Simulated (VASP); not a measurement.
# Interstitial C in a supercell of W, part 2 of 4

How easily does interstitial C form in W? The host is relaxed first, then a supercell is run with and without the defect.

VASP 6.6.1, plane waves and PAW; the level of theory is named at each step.

So far. Step 2 (The host at zero pressure): The run ended after 3 ionic steps, 0.003 eV below its first step, once forces and stress met EDIFFG = -0.02.

**3. The perfect supercell**

Level of this step: PBEsol; plane waves and PAW (W) (VASP).

System of this step: W. The cell holds 54 atoms: 54 W. Cell: a = 9.435 Å, b = 9.435 Å, c = 9.435 Å, α = 90.0°, β = 90.0°, γ = 90.0°. It derives from W.

The same cell, mesh and cutoff without the defect give the energy to subtract and, in a gapped host, the band edges to count from, so that most errors cancel.

The input, INCAR:

```
SYSTEM = W
PREC = Normal
ENCUT = 400
EDIFF = 1E-05
NELM = 120
ISMEAR = 1
SIGMA = 0.2
LREAL = Auto
ALGO = Fast
GGA = PS
NBANDS = 200
LASPH = .TRUE.
LORBIT = 11
LWAVE = .FALSE.
LCHARG = .FALSE.
KPAR = 4
NCORE = 2
```

The input, POSCAR:

```
W
1.0
    9.4346449506      0.0000000000      0.0000000000
    0.0000000000      9.4346449506      0.0000000000
    0.0000000000      0.0000000000      9.4346449506
W
54
Direct
    0.0000000000      0.0000000000      0.0000000000
    0.3333333333      0.0000000000      0.0000000000
    0.6666666667      0.0000000000      0.0000000000
    0.0000000000      0.3333333333      0.0000000000
    0.0000000000      0.0000000000      0.3333333333
    0.1666666667      0.1666666667      0.1666666667
    0.3333333333      0.3333333333      0.0000000000
    0.3333333333      0.0000000000      0.3333333333
    0.5000000000      0.1666666667      0.1666666667
    0.6666666667      0.3333333333      0.0000000000
    0.6666666667      0.0000000000      0.3333333333
    0.8333333333      0.1666666667      0.1666666667
    0.0000000000      0.6666666667      0.0000000000
    0.0000000000      0.3333333333      0.3333333333
    0.1666666667      0.5000000000      0.1666666667
    0.3333333333      0.6666666667      0.0000000000
    0.0000000000      0.0000000000      0.6666666667
    0.1666666667      0.1666666667      0.5000000000
    0.3333333333      0.3333333333      0.3333333333
    0.5000000000      0.5000000000      0.1666666667
    0.6666666667      0.6666666667      0.0000000000
    0.3333333333      0.0000000000      0.6666666667
    0.5000000000      0.1666666667      0.5000000000
    0.6666666667      0.3333333333      0.3333333333
    0.8333333333      0.5000000000      0.1666666667
    0.6666666667      0.0000000000      0.6666666667
    0.8333333333      0.1666666667      0.5000000000
    0.0000000000      0.6666666667      0.3333333333
    0.1666666667      0.8333333333      0.1666666667
    0.0000000000      0.3333333333      0.6666666667
    0.1666666667      0.5000000000      0.5000000000
    0.3333333333      0.6666666667      0.3333333333
    0.5000000000      0.8333333333      0.1666666667
    0.1666666667      0.1666666667      0.8333333333
    0.3333333333      0.3333333333      0.6666666667
    0.5000000000      0.5000000000      0.5000000000
    0.6666666667      0.6666666667      0.3333333333
    0.8333333333      0.8333333333      0.1666666667
    0.5000000000      0.1666666667      0.8333333333
    0.6666666667      0.3333333333      0.6666666667
    0.8333333333      0.5000000000      0.5000000000
    0.8333333333      0.1666666667      0.8333333333
    0.0000000000      0.6666666667      0.6666666667
    0.1666666667      0.8333333333      0.5000000000
    0.1666666667      0.5000000000      0.8333333333
    0.3333333333      0.6666666667      0.6666666667
    0.5000000000      0.8333333333      0.5000000000
    0.5000000000      0.5000000000      0.8333333333
    0.6666666667      0.6666666667      0.6666666667
    0.8333333333      0.8333333333      0.5000000000
    0.8333333333      0.5000000000      0.8333333333
    0.1666666667      0.8333333333      0.8333333333
    0.5000000000      0.8333333333      0.8333333333
    0.8333333333      0.8333333333      0.8333333333
```

The input, KPOINTS:

```
Automatic mesh
0
Monkhorst-Pack
4 4 4
0 0 0
```

The projector-augmented-wave data sets are W (PBE family, release 64).

Started as:

```sh
> mpirun -np 8 vasp_std
```

The program printed:

```text
[banner, memory and clock lines left out]
running    8 mpi-ranks, on    1 nodes
 distrk:  each k-point on    2 cores,    4 groups
 distr:  one band on    2 cores,    1 groups

 POSCAR found type information on POSCAR W
 POSCAR found :  1 types and      54 ions
 [... a notice as in an earlier step ...]

 LDA part: xc-table for (Slater+PW92), standard interpolation
 POSCAR, INCAR and KPOINTS ok, starting setup
 FFT: planning ... GRIDC
 FFT: planning ... GRID_SOFT
 FFT: planning ... GRID
 WAVECAR not read
 entering main loop
       N       E                     dE             d eps       ncg     rms          rms(c)
DAV:   1     0.963041595561E+03    0.96304E+03   -0.12232E+05  1608   0.118E+03
DAV:   2    -0.594499248640E+03   -0.15575E+04   -0.14789E+04  1848   0.322E+02
DAV:   3    -0.780205504207E+03   -0.18571E+03   -0.17918E+03  2368   0.758E+01
DAV:   4    -0.787960122353E+03   -0.77546E+01   -0.75898E+01  2192   0.170E+01
DAV:   5    -0.788286334807E+03   -0.32621E+00   -0.32245E+00  2536   0.314E+00    0.161E+02
RMM:   6    -0.760225861522E+03    0.28060E+02   -0.18509E+01  1609   0.939E+00    0.731E+01
RMM:   7    -0.749405050465E+03    0.10821E+02   -0.36613E+01  1696   0.108E+01    0.306E+00
RMM:   8    -0.749638267598E+03   -0.23322E+00   -0.48737E+00  1887   0.577E+00    0.115E+01
RMM:   9    -0.749841376413E+03   -0.20311E+00   -0.18565E+00  1961   0.246E+00    0.697E+00
RMM:  10    -0.749737880933E+03    0.10350E+00   -0.64029E-01  1752   0.235E+00    0.651E-01
RMM:  11    -0.749744273921E+03   -0.63930E-02   -0.14314E-01  2124   0.742E-01    0.196E+00
RMM:  12    -0.749746822504E+03   -0.25486E-02   -0.25212E-02  2149   0.196E-01    0.190E+00
RMM:  13    -0.749747353991E+03   -0.53149E-03   -0.44824E-03  2376   0.849E-02    0.885E-01
RMM:  14    -0.749747541254E+03   -0.18726E-03   -0.69180E-04  2079   0.360E-02    0.101E+00
RMM:  15    -0.749747453030E+03    0.88224E-04   -0.25108E-04  1978   0.278E-02    0.156E+00
RMM:  16    -0.749747422442E+03    0.30588E-04   -0.85584E-05  1763   0.140E-02    0.131E+00
RMM:  17    -0.749747401611E+03    0.20831E-04   -0.17607E-05  1191   0.807E-03    0.761E-01
RMM:  18    -0.749747394995E+03    0.66157E-05   -0.13617E-05  1141   0.626E-03
   1 F= -.74974739E+03 E0= -.74970959E+03  d E =-.113430E+00
```

Elapsed: 38 s, on 8 MPI ranks of Intel Xeon 6975P-C (Granite Rapids), shared host; peak memory 2.7 GiB; 4.9 min of CPU time.

From OUTCAR (step 3):

```text
  LATTYP: Found a simple cubic cell.
 ALAT       =     9.4346449506

The static configuration has the point symmetry O_h .

 Found      4 irreducible k-points:

   k-points           NKPTS =      4   k-points in BZ     NKDIM =      4   number of bands    NBANDS=    200

   dimension x,y,z NGX =    48 NGY =   48 NGZ =   48
   dimension x,y,z NGXF=    96 NGYF=   96 NGZF=   96

   ENCUT  =  400.0 eV  29.40 Ry    5.42 a.u.  15.39 15.39 15.39*2*pi/ulx,y,z

   NELECT =     324.0000    total number of electrons

 E-fermi :   7.8868

 k-point     1 :       0.1250    0.1250    0.1250
  band No.  band energies     occupation
    ...
    161       7.8508      1.29949
    162       7.8508      1.29948
    163       7.8559      1.25820
    164       7.8559      1.25820
    165       7.8559      1.25817
    166       7.9534      0.46962
    167       7.9534      0.46961
    168       7.9534      0.46961
    169       8.0832     -0.04628
    170       8.0832     -0.04628
    ...

 k-point     2 :       0.3750    0.1250    0.1250
  band No.  band energies     occupation
    ...
    160       7.3879      2.00237
    161       7.3879      2.00237
    162       7.7011      2.03211
    163       7.8059      1.62645
    164       7.8059      1.62645
    165       7.9495      0.49711
    166       7.9495      0.49708
    167       8.2130     -0.04330
    168       8.2130     -0.04330
    169       8.3240     -0.00838
    ...

  Total       -0.7688123     -0.7688123     -0.7688123     -0.0000000     -0.0000000     -0.0000000
  in kB       -1.4667437     -1.4667437     -1.4667437     -0.0000000     -0.0000000     -0.0000000
  external PRESSURE =      -1.4667437 kB  Pullay stress =       0.0000000 kB

  energy-cutoff  :      400.00
  volume of cell :      839.80
      direct lattice vectors                 reciprocal lattice vectors
     9.434644951  0.000000000  0.000000000     0.105992330  0.000000000  0.000000000
     0.000000000  9.434644951  0.000000000     0.000000000  0.105992330  0.000000000
     0.000000000  0.000000000  9.434644951     0.000000000  0.000000000  0.105992330

 POSITION                                       TOTAL-FORCE (eV/Angst)
 -----------------------------------------------------------------------------------
      0.00000      0.00000      0.00000        -0.000000     -0.000000      0.000000
      3.14488      0.00000      0.00000        -0.000000     -0.000000      0.000000
      6.28976      0.00000      0.00000        -0.000000     -0.000000      0.000000
      0.00000      3.14488      0.00000        -0.000000     -0.000000      0.000000
      0.00000      0.00000      3.14488        -0.000000     -0.000000      0.000000
      1.57244      1.57244      1.57244        -0.000000     -0.000000      0.000000
      3.14488      3.14488      0.00000         0.000000      0.000000      0.000000
      3.14488      0.00000      3.14488        -0.000000     -0.000000      0.000000
      4.71732      1.57244      1.57244        -0.000000     -0.000000      0.000000
      6.28976      3.14488      0.00000        -0.000000      0.000000      0.000000
      6.28976      0.00000      3.14488        -0.000000     -0.000000     -0.000000
      7.86220      1.57244      1.57244        -0.000000     -0.000000      0.000000
      0.00000      6.28976      0.00000        -0.000000     -0.000000      0.000000
      0.00000      3.14488      3.14488        -0.000000      0.000000      0.000000
      1.57244      4.71732      1.57244        -0.000000     -0.000000      0.000000
      3.14488      6.28976      0.00000         0.000000     -0.000000      0.000000
      0.00000      0.00000      6.28976        -0.000000     -0.000000      0.000000
      1.57244      1.57244      4.71732        -0.000000     -0.000000      0.000000
      3.14488      3.14488      3.14488         0.000000      0.000000      0.000000
      4.71732      4.71732      1.57244        -0.000000     -0.000000      0.000000
      6.28976      6.28976      0.00000        -0.000000     -0.000000      0.000000
      3.14488      0.00000      6.28976         0.000000     -0.000000      0.000000
      4.71732      1.57244      4.71732        -0.000000     -0.000000      0.000000
      6.28976      3.14488      3.14488        -0.000000     -0.000000      0.000000
      7.86220      4.71732      1.57244         0.000000     -0.000000      0.000000
      6.28976      0.00000      6.28976        -0.000000     -0.000000      0.000000
      7.86220      1.57244      4.71732        -0.000000     -0.000000      0.000000
      0.00000      6.28976      3.14488        -0.000000     -0.000000     -0.000000
      1.57244      7.86220      1.57244        -0.000000      0.000000      0.000000
      0.00000      3.14488      6.28976        -0.000000      0.000000      0.000000
      1.57244      4.71732      4.71732        -0.000000     -0.000000      0.000000
      3.14488      6.28976      3.14488         0.000000     -0.000000     -0.000000
      4.71732      7.86220      1.57244        -0.000000      0.000000      0.000000
      1.57244      1.57244      7.86220        -0.000000     -0.000000     -0.000000
      3.14488      3.14488      6.28976         0.000000     -0.000000      0.000000
      4.71732      4.71732      4.71732        -0.000000     -0.000000      0.000000
      6.28976      6.28976      3.14488        -0.000000     -0.000000     -0.000000
      7.86220      7.86220      1.57244        -0.000000      0.000000      0.000000
[...]
-----------------------------------------------------------------------------------
    total drift:                                0.000000     -0.000000     -0.000000

  FREE ENERGIE OF THE ION-ELECTRON SYSTEM (eV)
  ---------------------------------------------------
  free  energy   TOTEN  =      -749.7473949953 eV

  energy  without entropy=     -749.6339651565  energy(sigma->0) =     -749.70958505

 total charge
# of ion       s       p       d       tot
------------------------------------------
    1        0.681   0.739   4.223   5.643
    2        0.681   0.739   4.223   5.643
    3        0.681   0.739   4.223   5.643
    4        0.681   0.739   4.223   5.643
    5        0.681   0.739   4.223   5.643
    6        0.681   0.739   4.223   5.643
    7        0.681   0.739   4.223   5.643
    8        0.681   0.739   4.223   5.643
    9        0.681   0.739   4.223   5.643
   10        0.681   0.739   4.223   5.643
   11        0.681   0.739   4.223   5.643
   12        0.681   0.739   4.223   5.643
   13        0.681   0.739   4.223   5.643
   14        0.681   0.739   4.223   5.643
   15        0.681   0.739   4.223   5.643
   16        0.681   0.739   4.223   5.643
   17        0.681   0.739   4.223   5.643
   18        0.681   0.739   4.223   5.643
   19        0.681   0.739   4.223   5.643
   20        0.681   0.739   4.223   5.643
   21        0.681   0.739   4.223   5.643
   22        0.681   0.739   4.223   5.643
   23        0.681   0.739   4.223   5.643
   24        0.681   0.739   4.223   5.643
   25        0.681   0.739   4.223   5.643
   26        0.681   0.739   4.223   5.643
   27        0.681   0.739   4.223   5.643
   28        0.681   0.739   4.223   5.643
   29        0.681   0.739   4.223   5.643
   30        0.681   0.739   4.223   5.643
   31        0.681   0.739   4.223   5.643
   32        0.681   0.739   4.223   5.643
   33        0.681   0.739   4.223   5.643
   34        0.681   0.739   4.223   5.643
   35        0.681   0.739   4.223   5.643
   36        0.681   0.739   4.223   5.643
   37        0.681   0.739   4.223   5.643
[...]
--------------------------------------------------
tot         36.800  39.884 228.039 304.722

[... 1 part as in an earlier step ...]

[... 5 further parts left out ...]
```

Numbers from this step:

| Property | Result |
| --- | --- |
| electronic cycles | 18 |
| electrons | 324 |
| free energy (TOTEN) | -749.7474 eV |
| energy at zero smearing | -749.7096 eV |
| Fermi energy | 7.887 eV |

The host is treated as a metal, as its relaxation found a gap under 0.3 eV or none, and only the neutral defect is run.

(Part 2 of 4 ends here.)

[Lines on the potential files, build, host, timing and source positions are cut from VASP's logs without a mark.]

[Logs are printed without paths, hosts, clocks, repeated set-up lines and the standing remarks that a program may print on its own settings, such as how far it seeks lower states.]

[Hosts, paths, dates, database ids (printed as entryN), source tags and the programs' standing remarks are cut or masked in the printed files.]

[Runs that stopped without an error message from VASP are left out.]

[In band tables of VASP the shares of atoms and orbitals are scaled to a sum of 1 inside the atoms' spheres.]
